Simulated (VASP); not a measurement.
All values below come from LDA (Ceperley-Alder, Perdew-Zunger), VASP's LDA PAW potentials (set 64) (plane waves; VASP).

A VASP calculation is set up with these files.

**INCAR**
```
ALGO = Normal
EDIFF = 1E-6
ENCUT = 400
ISIF = 2
ISMEAR = 0
LASPH = T
LCHARG = F
LMAXMIX = 4
LREAL = F
LWAVE = F
NELM = 100
PREC = Accurate
SIGMA = 0.1
SYSTEM = NbC
```

**KPOINTS**
```
Automatic mesh
0
Gamma
10 10 10
0 0 0
```

File POSCAR:
```
NbC
1
    0.0000000000     2.2263200000     2.2263200000
    2.2263200000     0.0000000000     2.2263200000
    2.2263200000     2.2263200000     0.0000000000
Nb C
1 1
Direct
  0.0000000000   0.0000000000   0.0000000000
  0.5000000000   0.5000000000   0.5000000000
```

POTCAR, in this order: Nb_sv C (LDA.64 set). Program: vasp_std.

At this cut-off the stress carries a Pulay error, which pulls relaxed volumes low.

### Question
Predict the energy per atom (σ→0), pressure, band gap (on the k-mesh).

### Answer

```
Quantity                                                     Value
------------------------  ----------------------------------------
energy per atom (σ→0)                              -11.327 eV/atom
band gap (on the k-mesh)  none (metal, semimetal or under 0.01 eV)
pressure                                                 -6.89 GPa
```

File OSZICAR:
```
...
DAV:   7    -0.226730117289E+02    0.14480E+00   -0.75711E-01  1676   0.903E+00    0.251E+00
DAV:   8    -0.226575589880E+02    0.15453E-01   -0.10748E-01  1468   0.331E+00    0.689E-01
DAV:   9    -0.226554399551E+02    0.21190E-02   -0.16700E-02  1608   0.116E+00    0.308E-01
DAV:  10    -0.226555276156E+02   -0.87660E-04   -0.81111E-04  1708   0.343E-01    0.118E-01
DAV:  11    -0.226554591276E+02    0.68488E-04   -0.33006E-04  1372   0.143E-01    0.268E-02
DAV:  12    -0.226554596208E+02   -0.49311E-06   -0.24445E-05  1928   0.534E-02    0.539E-03
DAV:  13    -0.226554591891E+02    0.43164E-06   -0.65156E-07   892   0.122E-02
   1 F= -.22655459E+02 E0= -.22654684E+02  d E =-.155061E-02
```

The structure comes from a computed database's NbC entry; how it stands against other phases isn't given here. The cell was not relaxed at this level. The run is one of a series of settings (GGA removed, POTCAR Nb_sv C (LDA.64 set) against the base run), some of them coarse on purpose. The electron count is odd and the run is not spin-polarised, which forces a metal.
